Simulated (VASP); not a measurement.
OSZICAR of a VASP run on BaCd$_{2}$P$_{2}$ (space group P-3m1):

**OSZICAR**
```
       N       E                     dE             d eps       ncg     rms          rms(c)
DAV:   1     0.181609389255E+03    0.18161E+03   -0.18638E+04  1456   0.129E+03
DAV:   2    -0.829448546455E+02   -0.26455E+03   -0.25920E+03  1636   0.325E+02
DAV:   3    -0.100664070966E+03   -0.17719E+02   -0.17630E+02  1894   0.817E+01
DAV:   4    -0.100978749831E+03   -0.31468E+00   -0.31438E+00  2064   0.922E+00
DAV:   5    -0.100983309144E+03   -0.45593E-02   -0.45585E-02  1954   0.986E-01    0.963E+00
DAV:   6    -0.924974957137E+02    0.84858E+01   -0.11762E+01  1756   0.363E+01    0.104E+01
DAV:   7    -0.889978372571E+02    0.34997E+01   -0.13721E+00  1564   0.984E+00    0.703E+00
DAV:   8    -0.892038965169E+02   -0.20606E+00   -0.55777E-01  1484   0.676E+00    0.114E+00
DAV:   9    -0.874158961514E+02    0.17880E+01   -0.15929E+00  1490   0.767E+00    0.948E-01
DAV:  10    -0.876747228258E+02   -0.25883E+00   -0.98324E-02  1556   0.211E+00    0.827E-01
DAV:  11    -0.877684428328E+02   -0.93720E-01   -0.10044E-02  1832   0.568E-01    0.675E-01
DAV:  12    -0.881366810107E+02   -0.36824E+00   -0.25033E-01  1498   0.278E+00    0.197E-01
DAV:  13    -0.882091460031E+02   -0.72465E-01   -0.11327E-01  1568   0.207E+00    0.336E-01
DAV:  14    -0.882014139369E+02    0.77321E-02   -0.42847E-03  1992   0.388E-01    0.286E-01
DAV:  15    -0.882107253838E+02   -0.93114E-02   -0.71259E-03  1496   0.544E-01    0.122E-01
DAV:  16    -0.882164601928E+02   -0.57348E-02   -0.11243E-02  1546   0.485E-01    0.943E-02
DAV:  17    -0.882166911847E+02   -0.23099E-03   -0.63677E-04  1692   0.149E-01    0.137E-01
DAV:  18    -0.882167505411E+02   -0.59356E-04   -0.17962E-04  1512   0.990E-02    0.177E-01
DAV:  19    -0.882163574008E+02    0.39314E-03   -0.13973E-03  1510   0.200E-01    0.606E-02
DAV:  20    -0.882165238375E+02   -0.16644E-03   -0.34872E-04  1502   0.119E-01    0.514E-02
DAV:  21    -0.882165486758E+02   -0.24838E-04   -0.39257E-05  1692   0.441E-02    0.339E-02
DAV:  22    -0.882165481326E+02    0.54319E-06   -0.40956E-05  1720   0.387E-02    0.236E-02
DAV:  23    -0.882165510720E+02   -0.29394E-05   -0.72866E-06  1798   0.136E-02    0.109E-02
DAV:  24    -0.882165556868E+02   -0.46147E-05   -0.48873E-06  1508   0.144E-02    0.661E-03
DAV:  25    -0.882165535564E+02    0.21304E-05   -0.16722E-06  1504   0.887E-03    0.475E-03
DAV:  26    -0.882165544444E+02   -0.88802E-06   -0.14245E-06  1578   0.663E-03    0.169E-03
DAV:  27    -0.882165544013E+02    0.43095E-07   -0.11065E-07   978   0.214E-03
   1 F= -.88216554E+02 E0= -.88216554E+02  d E =0.000000E+00
       N       E                     dE             ncg
       N       E                     dE             ncg
```

Which electronic solver shows in the log?

It is blocked Davidson (ALGO = Normal, or the opening steps of other solvers). The INCAR had ALGO = Normal.

Can the final energy be trusted as converged?

Self-consistency was reached. It stopped with EDIFF = 1E-7, NELM = 100 (r2SCAN meta-GGA, plane waves, VASP's PBE PAW potentials (set 64)).

The structure comes from a computed database's BaCd2P2 entry (P-3m1); how it stands against other phases isn't given here. It was relaxed first.
